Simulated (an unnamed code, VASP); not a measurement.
## Cross-check of C213N2 (N-V-N) between VASP and the unnamed code

Aim: how closely do two programs agree when they are given the same cell, functional and k mesh? The cell is taken from a series of runs on this material, whose earlier steps may have relaxed, scaled, displaced or heated it; both programs get it as it stands.

Method: plane waves, with VASP 6.6.1 beside it; PBE, in the unnamed code.

## (1) Starting point

The cell holds 215 atoms: 213 C and 2 N. Cell: a = 10.715 Å, b = 10.715 Å, c = 10.715 Å, α = 90.0°, β = 90.0°, γ = 90.0°. It derives from C (C (Fd-3m)). Nearest the centre at fractional (0.417, 0.417, 0.417): C106 at 1.65 Å, C105 at 1.65 Å, N214 at 1.67 Å, N215 at 1.67 Å, C102 at 2.47 Å, C86 at 2.47 Å, C103 at 2.51 Å, C109 at 2.51 Å.

## (2) the unnamed code: single point, PBE

The unnamed code runs on its default PAW (the set named soft_2) files.

A single point takes one fixed geometry, so differences don't come from the geometry; what else differs is listed under the comparison.

input.yaml

```yaml
crystal:
  lattice:
    - [10.71468701, 0.0, 0.0]
    - [0.0, 10.71468701, 0.0]
    - [0.0, 0.0, 10.71468701]
  atoms:
    - { symbol: C, position: [-1.038488e-05, -0.00020930084, -1.216581e-05] }
    - { symbol: C, position: [-0.00023988043, 0.16621479306, 0.16641108823] }
    - { symbol: C, position: [0.16657011021, -0.00064008671, 0.16656367607] }
    - { symbol: C, position: [0.16657164984, 0.16636542517, -0.00044255998] }
    - { symbol: C, position: [0.08330176642, 0.08297461433, 0.08317207777] }
    - { symbol: C, position: [0.08279078811, 0.24941367931, 0.24961019319] }
    - { symbol: C, position: [0.24972387302, 0.0825285286, 0.24960970583] }
    - { symbol: C, position: [0.24972485981, 0.24941239554, 0.08272595568] }
    - { symbol: C, position: [-5.396077e-05, -0.00041279527, 0.33332561882] }
    - { symbol: C, position: [0.0005312535, 0.1669240563, 0.49975234035] }
    - { symbol: C, position: [0.16686757201, 0.00026205065, 0.49982672791] }
    - { symbol: C, position: [0.16569808772, 0.16559318123, 0.33281303044] }
    - { symbol: C, position: [0.08312009911, 0.08293017226, 0.41647820041] }
    - { symbol: C, position: [0.08472142982, 0.25071117605, 0.5826431172] }
    - { symbol: C, position: [0.2504156524, 0.08450820212, 0.58237942796] }
    - { symbol: C, position: [0.25059528821, 0.25046529478, 0.41283970144] }
    - { symbol: C, position: [0.00016405452, 0.0002266792, 0.66665725611] }
    - { symbol: C, position: [0.00016468099, 0.16669275684, 0.83312578208] }
    - { symbol: C, position: [0.16675952054, 0.00016255164, 0.83319108757] }
    - { symbol: C, position: [0.16723762098, 0.16731173629, 0.66604174937] }
    - { symbol: C, position: [0.08359668358, 0.08363099554, 0.74972144908] }
    - { symbol: C, position: [0.08344626513, 0.24988667818, 0.91635820854] }
    - { symbol: C, position: [0.25001853982, 0.08336170042, 0.91626879795] }
    - { symbol: C, position: [0.25041532217, 0.25097279871, 0.74884746368] }
    - { symbol: C, position: [-5.361085e-05, 0.33312784503, -0.00021661355] }
    - { symbol: C, position: [0.00052933825, 0.49955590833, 0.16712039344] }
    - { symbol: C, position: [0.16569797105, 0.33261655184, 0.16578989743] }
    - { symbol: C, position: [0.16686547755, 0.49962954582, 0.00045845491] }
    - { symbol: C, position: [0.08311926021, 0.41628103922, 0.08312635975] }
    - { symbol: C, position: [0.08471842928, 0.58244535408, 0.25090949042] }
    - { symbol: C, position: [0.25059310706, 0.41264365839, 0.25066309254] }
    - { symbol: C, position: [0.25041225852, 0.58218238438, 0.08470519743] }
    - { symbol: C, position: [8.936199e-05, 0.33308758593, 0.33328454072] }
    - { symbol: C, position: [8.671904e-05, 0.50006805244, 0.50026800396] }
    - { symbol: C, position: [0.16877850697, 0.33514345399, 0.49821367163] }
    - { symbol: C, position: [0.16877626638, 0.49801456292, 0.33534269443] }
    - { symbol: C, position: [0.08359571579, 0.41657747264, 0.41677695675] }
    - { symbol: C, position: [0.08278706387, 0.58374286042, 0.58394295911] }
    - { symbol: C, position: [0.25059261674, 0.4205162655, 0.58289383187] }
    - { symbol: C, position: [0.25059039394, 0.58269420049, 0.42071669115] }
    - { symbol: C, position: [0.00052964974, 0.33359916737, 0.66643114696] }
    - { symbol: C, position: [-5.632472e-05, 0.5000258036, 0.83376797158] }
    - { symbol: C, position: [0.16686671424, 0.33352507042, 0.83309338463] }
    - { symbol: C, position: [0.16569520772, 0.50054091722, 0.66776432992] }
    - { symbol: C, position: [0.0831176521, 0.41687394005, 0.7504264144] }
    - { symbol: C, position: [0.08344248101, 0.58326799698, 0.91719361252] }
    - { symbol: C, position: [0.25016065377, 0.41657779319, 0.91677575143] }
    - { symbol: C, position: [0.24972144898, 0.5837447394, 0.75082704879] }
    - { symbol: C, position: [0.00016066712, 0.66646129398, 0.00042379682] }
    - { symbol: C, position: [0.00016170673, 0.83292912984, 0.16689183178] }
    - { symbol: C, position: [0.16723354228, 0.66584417848, 0.16750964328] }
    - { symbol: C, position: [0.16675675792, 0.83299318788, 0.00036095557] }
    - { symbol: C, position: [0.08359257171, 0.74952459814, 0.08382926008] }
    - { symbol: C, position: [0.08344414853, 0.91616105803, 0.25008576892] }
    - { symbol: C, position: [0.25041175008, 0.74864906583, 0.25117159433] }
    - { symbol: C, position: [0.25001616129, 0.91607021345, 0.08356054137] }
    - { symbol: C, position: [0.00052789701, 0.66623314589, 0.33379864638] }
    - { symbol: C, position: [-5.546193e-05, 0.8335702206, 0.50022416948] }
    - { symbol: C, position: [0.1656953244, 0.66756472716, 0.50074130878] }
    - { symbol: C, position: [0.16686503471, 0.832895532, 0.33372436541] }
    - { symbol: C, position: [0.08311685789, 0.75022781957, 0.41707359365] }
    - { symbol: C, position: [0.08344488861, 0.91699641306, 0.58346535378] }
    - { symbol: C, position: [0.24972227257, 0.75062846727, 0.5839444216] }
[... 36 lines left out ...]
    - { symbol: C, position: [0.49881620558, 0.33352888057, 0.1679305539] }
    - { symbol: C, position: [0.49999664583, 0.49973815311, 0.0003566776] }
    - { symbol: C, position: [0.41676983985, 0.41621779274, 0.08387964296] }
    - { symbol: C, position: [0.41729552764, 0.5797374678, 0.25361648329] }
    - { symbol: C, position: [0.58316260614, 0.41636302146, 0.25146680676] }
    - { symbol: C, position: [0.58343104013, 0.58287432811, 0.0837912744] }
    - { symbol: "N", position: [0.32726367928, 0.32599143372, 0.32618894604] }
    - { symbol: "N", position: [0.32726380717, 0.50716532628, 0.5073664727] }
    - { symbol: C, position: [0.5087057566, 0.32956560326, 0.50378892913] }
    - { symbol: C, position: [0.50870674451, 0.50359514002, 0.32976108327] }
    - { symbol: C, position: [0.41323110808, 0.58345782965, 0.58365496423] }
    - { symbol: C, position: [0.58315987719, 0.41679345519, 0.58207676757] }
    - { symbol: C, position: [0.58316030016, 0.58188383176, 0.41698843152] }
    - { symbol: C, position: [0.33418641076, 0.33535293565, 0.66491273373] }
    - { symbol: C, position: [0.33334035771, 0.50008182434, 0.83358292007] }
    - { symbol: C, position: [0.49999819856, 0.33341684636, 0.83319376396] }
    - { symbol: C, position: [0.49881402798, 0.4996285363, 0.66561883386] }
    - { symbol: C, position: [0.41676869872, 0.41693899384, 0.74967065551] }
    - { symbol: C, position: [0.41672075339, 0.58311518411, 0.91707745302] }
    - { symbol: C, position: [0.58321723619, 0.41657680616, 0.91677450559] }
    - { symbol: C, position: [0.58268746581, 0.58328859461, 0.74947422795] }
    - { symbol: C, position: [0.33351533622, 0.66602070378, 0.0008302838] }
    - { symbol: C, position: [0.33351564086, 0.83252391749, 0.16733214771] }
    - { symbol: C, position: [0.50030923653, 0.66614325153, 0.16721013365] }
    - { symbol: C, position: [0.50004489233, 0.83308969677, 0.00026159162] }
    - { symbol: C, position: [0.41672229888, 0.74937542942, 0.08397753996] }
    - { symbol: C, position: [0.41672150582, 0.91627594571, 0.25023667202] }
    - { symbol: C, position: [0.58343047674, 0.7495619288, 0.25047774637] }
    - { symbol: C, position: [0.58333608568, 0.91646769593, 0.08352153619] }
    - { symbol: C, position: [0.33418454125, 0.66471377224, 0.33555190228] }
    - { symbol: C, position: [0.33334096046, 0.83338482785, 0.50028107073] }
    - { symbol: C, position: [0.49881365572, 0.66542170674, 0.49982502107] }
    - { symbol: C, position: [0.49999627245, 0.83299716946, 0.33361382022] }
    - { symbol: C, position: [0.41676764267, 0.74947353798, 0.41713699959] }
    - { symbol: C, position: [0.4167218412, 0.91687963503, 0.58331393341] }
    - { symbol: C, position: [0.58268682204, 0.74927693427, 0.58348644041] }
    - { symbol: C, position: [0.58321655446, 0.91657834368, 0.41677395068] }
    - { symbol: C, position: [0.33297851369, 0.66794011938, 0.66813994398] }
    - { symbol: C, position: [0.33334978147, 0.83356320982, 0.83376304931] }
    - { symbol: C, position: [0.49985666553, 0.66663480412, 0.83355201602] }
    - { symbol: C, position: [0.49985675179, 0.83335315407, 0.66683384771] }
    - { symbol: C, position: [0.41650812829, 0.75051570465, 0.75071560528] }
    - { symbol: C, position: [0.41662072766, 0.91657639609, 0.91677627851] }
    - { symbol: C, position: [0.58333498853, 0.74982818948, 0.91688307641] }
    - { symbol: C, position: [0.58333536849, 0.91668498236, 0.75002630765] }
    - { symbol: C, position: [0.66662857717, -0.00011428033, 8.288292e-05] }
    - { symbol: C, position: [0.666465412, 0.16666598864, 0.16686158079] }
    - { symbol: C, position: [0.83323699404, -0.0002076027, 0.16672231029] }
    - { symbol: C, position: [0.83323761638, 0.16652511616, -1.160724e-05] }
    - { symbol: C, position: [0.74985474239, 0.08321036724, 0.08340689724] }
    - { symbol: C, position: [0.75020540655, 0.24988629591, 0.25008087727] }
    - { symbol: C, position: [0.91664487319, 0.08297971778, 0.24992894835] }
    - { symbol: C, position: [0.91664517137, 0.24973204442, 0.08317503458] }
    - { symbol: C, position: [0.66639498183, 0.00010604544, 0.33345720281] }
    - { symbol: C, position: [0.66764770539, 0.16597071914, 0.49989900187] }
    - { symbol: C, position: [0.83354846098, -0.00015956049, 0.50001628278] }
    - { symbol: C, position: [0.83356594326, 0.1664184358, 0.33328755418] }
    - { symbol: C, position: [0.75033937539, 0.08303868963, 0.41662015505] }
    - { symbol: C, position: [0.7502548723, 0.25006085591, 0.5832892125] }
    - { symbol: C, position: [0.91696066767, 0.08352016106, 0.58334183628] }
    - { symbol: C, position: [0.91688993357, 0.24993829574, 0.41665750126] }
    - { symbol: C, position: [0.66668729032, 1.04657e-05, 0.66670934456] }
    - { symbol: C, position: [0.66668836111, 0.16664015701, 0.83334050842] }
    - { symbol: C, position: [0.83335292135, -2.421738e-05, 0.83337355958] }
    - { symbol: C, position: [0.83361390916, 0.16668614722, 0.66666394144] }
    - { symbol: C, position: [0.75003263606, 0.08339462161, 0.74995511601] }
    - { symbol: C, position: [0.74988220507, 0.24989300991, 0.91677494183] }
    - { symbol: C, position: [0.91668450019, 0.08325843537, 0.91660125622] }
    - { symbol: C, position: [0.91696052858, 0.250007916, 0.74983273101] }
    - { symbol: C, position: [0.66639497559, 0.33326107555, 0.00030210686] }
    - { symbol: C, position: [0.66764682999, 0.49970417239, 0.16616678501] }
    - { symbol: C, position: [0.83356559956, 0.3330920318, 0.16661346921] }
    - { symbol: C, position: [0.83354736662, 0.49981995944, 3.648279e-05] }
    - { symbol: C, position: [0.75033901691, 0.41642442041, 0.08323368359] }
    - { symbol: C, position: [0.7502537608, 0.58309437903, 0.25025735304] }
    - { symbol: C, position: [0.91688934476, 0.41646130023, 0.2501342251] }
    - { symbol: C, position: [0.9169581209, 0.58314580207, 0.08371659604] }
    - { symbol: C, position: [0.66734826655, 0.33313234491, 0.33332682641] }
    - { symbol: C, position: [0.66734640289, 0.50002371747, 0.50021927615] }
    - { symbol: C, position: [0.8336755293, 0.33331091261, 0.50004028018] }
    - { symbol: C, position: [0.83367489922, 0.49984420088, 0.33350770534] }
    - { symbol: C, position: [0.75029881136, 0.41657791236, 0.41677280596] }
    - { symbol: C, position: [0.75020182546, 0.58326815845, 0.58346493456] }
    - { symbol: C, position: [0.91688776462, 0.41669321045, 0.58341583734] }
    - { symbol: C, position: [0.91688727988, 0.58321782264, 0.41689195752] }
    - { symbol: C, position: [0.66764713552, 0.33345052006, 0.66738098231] }
    - { symbol: C, position: [0.6663937882, 0.49989158923, 0.83324637673] }
    - { symbol: C, position: [0.83354861094, 0.33333244761, 0.8335124749] }
    - { symbol: C, position: [0.83356301928, 0.50006150961, 0.6669348008] }
    - { symbol: C, position: [0.75033795503, 0.4167285832, 0.75031397219] }
    - { symbol: C, position: [0.74987987269, 0.58325923312, 0.91677279428] }
    - { symbol: C, position: [0.91671676357, 0.41657642444, 0.91677514848] }
    - { symbol: C, position: [0.91664127284, 0.58342179205, 0.75037398977] }
    - { symbol: C, position: [0.66668634245, 0.66651280548, 0.00020755052] }
    - { symbol: C, position: [0.66668686112, 0.83314410448, 0.16683748843] }
    - { symbol: C, position: [0.83361149648, 0.66646829122, 0.16688381676] }
    - { symbol: C, position: [0.83335174113, 0.83317792592, 0.00017259854] }
    - { symbol: C, position: [0.75003133027, 0.74975926345, 0.08359194208] }
    - { symbol: C, position: [0.74988125814, 0.91657905608, 0.25009084435] }
    - { symbol: C, position: [0.91695797437, 0.74963614371, 0.25020704813] }
    - { symbol: C, position: [0.91668326566, 0.9164050966, 0.08345632282] }
    - { symbol: C, position: [0.66764579702, 0.66718583614, 0.33364770744] }
    - { symbol: C, position: [0.66639300337, 0.83304994789, 0.50008908991] }
    - { symbol: C, position: [0.83356274327, 0.66673732028, 0.50025988686] }
    - { symbol: C, position: [0.83354732945, 0.83331608577, 0.33353094295] }
    - { symbol: C, position: [0.75033706682, 0.75011798074, 0.41692663604] }
    - { symbol: C, position: [0.74988015234, 0.91657649148, 0.58345609613] }
    - { symbol: C, position: [0.91664162346, 0.75017653163, 0.58361974018] }
    - { symbol: C, position: [0.91671665132, 0.91657868892, 0.41677452914] }
    - { symbol: C, position: [0.66646194275, 0.66648756071, 0.66668481596] }
    - { symbol: C, position: [0.66662691834, 0.83326631323, 0.83346365137] }
    - { symbol: C, position: [0.83323401804, 0.66662779862, 0.83355888944] }
    - { symbol: C, position: [0.83323474659, 0.83336228341, 0.66682419287] }
    - { symbol: C, position: [0.74985138114, 0.74994248366, 0.75013917466] }
    - { symbol: C, position: [0.74998204304, 0.91657630722, 0.9167729513] }
    - { symbol: C, position: [0.91668147677, 0.74989560044, 0.91694650001] }
    - { symbol: C, position: [0.91668293432, 0.91675003196, 0.7500912438] }
  host:
    repeats: [3, 3, 3]
    atoms:
      - { symbol: C, position: [0.0, 0.0, 0.0] }
      - { symbol: C, position: [0.0, 0.5, 0.5] }
      # ... 6 more atoms of the perfect host
basis:
  ecutwfc: 420
  xc_grid: 2
hamiltonian:
  xc: pbe
kpoints:
  mp_grid: { grid: [1, 1, 1] }
magnetization:
  spin_polarized: true
  initial_magnetization: 0
  spin_locking: { lock_magnetization: hard }
scf:
  occupations: { method: fermi_dirac, width: 0.01 }
  max_iter: 100
  n_extra_bands: 16
  lower_state_search: "off"
output:
  forces: true
checkpoint:
  read: "../exc.ground.q0.run"
  write: "../exc0_q0.ground.l0.5.run"
  compress: false
  write_wavefunctions: false
  write_every: 100000
```

Command:

```bash
$ dft run input.yaml --threads 12 --pin off --max-ram 56524MiB --backend cuda --events-out ev --progress --plain --runs-dir out
```

The log of the run:

```text
Warning: the atoms were moved onto the symmetric positions of the space group found under crystal.symmetry.tolerance 1.0e-5 (fractional; no operation is sought that the atoms, as they stand in a round [...]
Warning: checkpoint.read: the run can stay near the saved state's solution: 215 site(s) moved relative to the saved geometry (max |Δs| = 3.609e-3 fractional); the SCF starts from the saved state under [...]
[...]
SCF 1 converged in 7 iterations: F = -54182.846272 eV  dr2 = 6.30e-9
[...]
SCF converged after 7 iterations
[...]
```

Elapsed: 1.9 s, on 1 × NVIDIA GB200 with 12 threads of Arm Neoverse V2, shared host; peak memory 1.3 GiB.

(Continued in part 2 of 2.)

[Lines on the potential files, build, host, timing and source positions are cut from VASP's logs without a mark.]

[Logs are printed without paths, hosts, clocks, repeated set-up lines and the standing remarks that a program may print on its own settings, such as how far it seeks lower states.]

[Hosts, paths, dates, database ids (printed as entryN), source tags and the programs' standing remarks are cut or masked in the printed files.]

[VASP runs that did not converge can be left out without a line of their own.]
